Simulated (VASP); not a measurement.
Here is the system:

```xyz
4
Lattice="2.9826 -2.9826 0.0004 2.9826 2.9826 0.0004 -1.2633 0.0000 16.5171" Properties=species:S:1:pos:R:3 pbc="T T T"
Pb     0.2314     0.0000    15.0933
Pb     4.4704     0.0000     1.4246
S      3.2102     0.0000    15.2810
S      1.4917     0.0000     1.2369
```

All values below come from r2SCAN meta-GGA, VASP's PBE PAW potentials (set 64) (plane waves; VASP 6.6.1). Numerical set-up: 400 eV cut-off, 6×6×2 Γ-centred mesh, tetrahedra with Blöchl corrections, potentials Pb_d S.

The cell holds a wide vacuum, so values per volume refer to the whole cell. Unless said otherwise, spin-orbit coupling is left out, though it shifts the bands of the heavy elements here.

Task: Tabulate the total density of states (states/eV per cell) against energy (eV; zero at the valence-band maximum or, without a gap, the Fermi level). Only four empty bands were computed, so the upper part of the conduction range lacks the states of higher bands.

Result: 
```json
[
 {"E (eV)": "-9.97", "DOS (states/eV)": "0.00"},
 {"E (eV)": "-9.32", "DOS (states/eV)": "0.00"},
 {"E (eV)": "-8.68", "DOS (states/eV)": "0.00"},
 {"E (eV)": "-8.03", "DOS (states/eV)": "0.34"},
 {"E (eV)": "-7.38", "DOS (states/eV)": "2.56"},
 {"E (eV)": "-6.73", "DOS (states/eV)": "0.78"},
 {"E (eV)": "-6.08", "DOS (states/eV)": "0.53"},
 {"E (eV)": "-5.44", "DOS (states/eV)": "0.00"},
 {"E (eV)": "-4.79", "DOS (states/eV)": "0.00"},
 {"E (eV)": "-4.14", "DOS (states/eV)": "0.35"},
 {"E (eV)": "-3.49", "DOS (states/eV)": "0.96"},
 {"E (eV)": "-2.85", "DOS (states/eV)": "2.27"},
 {"E (eV)": "-2.20", "DOS (states/eV)": "3.82"},
 {"E (eV)": "-1.55", "DOS (states/eV)": "4.54"},
 {"E (eV)": "-0.90", "DOS (states/eV)": "3.13"},
 {"E (eV)": "-0.26", "DOS (states/eV)": "3.72"},
 {"E (eV)": "0.39", "DOS (states/eV)": "0.00"},
 {"E (eV)": "1.04", "DOS (states/eV)": "0.00"},
 {"E (eV)": "1.69", "DOS (states/eV)": "0.00"},
 {"E (eV)": "2.33", "DOS (states/eV)": "0.98"},
 {"E (eV)": "2.98", "DOS (states/eV)": "1.93"},
 {"E (eV)": "3.63", "DOS (states/eV)": "3.71"},
 {"E (eV)": "4.28", "DOS (states/eV)": "3.33"}
]
```
Within 2 eV below the valence-band maximum the largest weight inside VASP's projection spheres is S p.

The cell is a sheet with vacuum, built from a database entry that may be metastable or hypothetical.
